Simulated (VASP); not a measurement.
A convergence study with VASP on Fe3Ge (space group Pm-3m): one setting is varied, all else stays as given below, so the limit is that of these other settings.

```
CELL_PARAMETERS angstrom
      3.66050     0.00000     0.00000
      0.00000     3.66050     0.00000
      0.00000     0.00000     3.66050
ATOMIC_POSITIONS crystal
  Fe 0.00000 0.50000 0.50000
  Fe 0.50000 0.00000 0.50000
  Fe 0.50000 0.50000 0.00000
  Ge 0.00000 0.00000 0.00000
```

Computed with PBEsol GGA, VASP's PBE PAW potentials (set 64) (plane waves; VASP). The tightest run used: 550 eV cut-off, 17×17×17 Γ-centred mesh, tetrahedra with Blöchl corrections, potentials Fe Ge_d.

```
setting     E (eV/atom)  pressure (GPa)  moment (μB)  irreducible k-points
----------  -----------  --------------  -----------  --------------------
3×3×3 mesh      -8.0223          -12.97        6.009                     4
4×4×4 mesh      -8.0352          -12.65        6.129                    10
5×5×5 mesh      -8.0360          -11.83        6.333                    10
```

Problem. These are the cheaper rows. Estimate the results at 17×17×17 mesh, and how far the last row shown lies from them.

Solution. 
| quantity | tightest run | last row shown is off by |
|---|---|---|
| E (eV/atom) | -8.0306 | -0.0054 |
| pressure (GPa) | -11.39 | -0.44 |
| moment (μB) | 6.419 | -0.086 |

The structure comes from a computed database's Fe3Ge entry (Pm-3m); how it stands against other phases isn't given here. The cell was not relaxed at this level.
